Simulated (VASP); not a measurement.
Here is the system:

```yaml
crystal:
  lattice:
    - [4.00539, 0.00000, 0.00000]
    - [0.00000, 4.00539, 0.00000]
    - [0.00000, 0.00000, 4.00539]
  atoms:
    - { symbol: Rb, position: [0.00000, 0.00000, 0.00000] }
    - { symbol: Cl, position: [0.50000, 0.50000, 0.50000] }
```

All values below come from PBE GGA, VASP's PBE PAW potentials (set 64) (plane waves; VASP). Run with 400 eV cut-off, 6×6×6 Γ-centred mesh, Gaussian smearing of 0.050 eV, potentials Rb_sv Cl.

Problem. Predict the energy per atom (σ→0).

Solution. 
| Quantity | Result |
|---|---|
| energy per atom (σ→0) | -3.277 eV/atom |

The absolute energy has meaning only against runs of the same code, potentials and settings.

The structure comes from a computed database's RbCl entry (Pm-3m); how it stands against other phases isn't given here. It was relaxed first, which changed the volume by +5 %.
